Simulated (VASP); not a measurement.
VASP runs on BW$_{2}$ (atoms displaced from the space group 140 structure) share one base input (LDA (Ceperley-Alder, Perdew-Zunger), plane waves, VASP's LDA PAW potentials (set 64)) and change the settings named in each case.

INCAR:
```
ISMEAR=0   ! Gaussian
NELM=100   ! most electronic steps
SIGMA=0.136   ! width (eV)
LCHARG=F
ALGO=Normal   ! blocked Davidson
LMAXMIX=6   ! l cut-off of mixed one-centre charges
LREAL=F   ! projection in real space or not
LASPH=T   ! aspherical one-centre terms
SYSTEM=BW2
ENCUT=400   ! plane-wave cut-off (eV)
LWAVE=F
ISIF=2   ! forces and stress, cell fixed
EDIFF=1E-6   ! SCF stop (eV)
PREC=Accurate
```

File KPOINTS:
```
Automatic mesh
0
Gamma
4 4 4
0 0 0
```

File POSCAR:
```
BW2
1
   -2.7835850000     2.7835850000     2.3829400000
    2.7835850000    -2.7835850000     2.3829400000
    2.7835850000     2.7835850000    -2.3829400000
B W
2 4
Direct
  0.2395510000   0.2560190000  -0.0062260000
  0.7480770000   0.7595740000  -0.0042520000
  0.6833000000   0.8408810000   0.5402470000
  0.3496270000   0.1644950000   0.5099120000
  0.8143470000   0.3098670000   0.1275390000
  0.1650980000   0.6691640000   0.8327790000
```

POTCAR, in this order: B W_sv (LDA.64 set). Program: vasp_std.

```tsv
change	E(σ→0) (eV/atom)	pressure (GPa)	largest force (eV/Å)	−TS (eV)
base run	-12.0584	-3.72	4.037	-0.0258
GGA = PS, POTCAR B W_sv (PBE.64 set)	-11.7291	1.00	4.204	-0.0246
GGA_COMPAT = .FALSE., LNONCOLLINEAR = .TRUE., LSORBIT = .TRUE., MAGMOM = 0.0 0.0 0.0 0.0 0.0 0.0 0.0 0.0 0.0 0.0 0.0 0.0 0.0 0.0 0.0 0.0 0.0 0.0, program vasp_ncl	-12.6072	?	?	?
KPOINTS 3×3×3 Γ-centred mesh	-12.0715	-5.00	4.352	-0.0286
```

Question: Some entries are withheld; supply them.

Answer: 
- GGA_COMPAT = .FALSE., LNONCOLLINEAR = .TRUE., LSORBIT = .TRUE., MAGMOM = 0.0 0.0 0.0 0.0 0.0 0.0 0.0 0.0 0.0 0.0 0.0 0.0 0.0 0.0 0.0 0.0 0.0 0.0, program vasp_ncl, pressure (GPa): -2.98
- GGA_COMPAT = .FALSE., LNONCOLLINEAR = .TRUE., LSORBIT = .TRUE., MAGMOM = 0.0 0.0 0.0 0.0 0.0 0.0 0.0 0.0 0.0 0.0 0.0 0.0 0.0 0.0 0.0 0.0 0.0 0.0, program vasp_ncl, largest force (eV/Å): 3.998
- GGA_COMPAT = .FALSE., LNONCOLLINEAR = .TRUE., LSORBIT = .TRUE., MAGMOM = 0.0 0.0 0.0 0.0 0.0 0.0 0.0 0.0 0.0 0.0 0.0 0.0 0.0 0.0 0.0 0.0 0.0 0.0, program vasp_ncl, −TS (eV): -0.0274

Energies of different potentials or functionals have different zeros.  Unless said otherwise, spin-orbit coupling is left out, though it shifts the bands of the heavy elements here. At 400 eV the pressure can carry a Pulay error. The k-mesh is not converged for pressure and forces: between 3×3×3 and 4×4×4 they move by more than spin-orbit coupling changes them, so the spin-orbit shifts hold for the 4×4×4 mesh only.

Left out are runs that ran out of time, are held back, or changed the cell or the kind of run, fixed moments of cells without a moment, rows past the twelfth, gaps on odd meshes, pressures of charged cells and columns that move by less than the noise.

The structure comes from a computed database's BW2 entry; how it stands against other phases isn't given here. The cell was not relaxed at this level, its atoms were moved at random.
